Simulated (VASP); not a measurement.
Consider the following.

```
CELL_PARAMETERS angstrom
      0.00000     2.97140     2.97140
      2.97140     0.00000     2.97140
      2.97140     2.97140     0.00000
ATOMIC_POSITIONS crystal
  Al 0.25000 0.25000 0.25000
  Al 0.73738 0.76262 0.76262
  Pt 0.00000 0.00000 0.00000
```

These are PBE GGA, VASP's PBE PAW potentials (set 64) (plane waves; VASP) values and carry that method's errors. Settings: 480 eV cut-off, 8×8×8 Γ-centred mesh, first-order Methfessel-Paxton smearing of 0.10 eV, potentials Al Pt.

Task: Which forces act on the atoms, in eV/Å?

Result: 
| atom | Fx | Fy | Fz |
|---|---|---|---|
| Al1 | 0.131 | 0.000 | 0.000 |
| Al2 | -0.436 | 0.000 | 0.000 |
| Pt3 | 0.305 | 0.000 | 0.000 |

Task: Give the stress tensor in GPa (positive for a compressed cell).

Result: 
```
0.45  0.00  0.00
0.00  0.16  1.88
0.00  1.88  0.16
```
The pressure is its mean diagonal, 0.26 GPa.

The compound is PtAl2 in the fluorite structure. This cell was strained or had an atom moved on purpose.
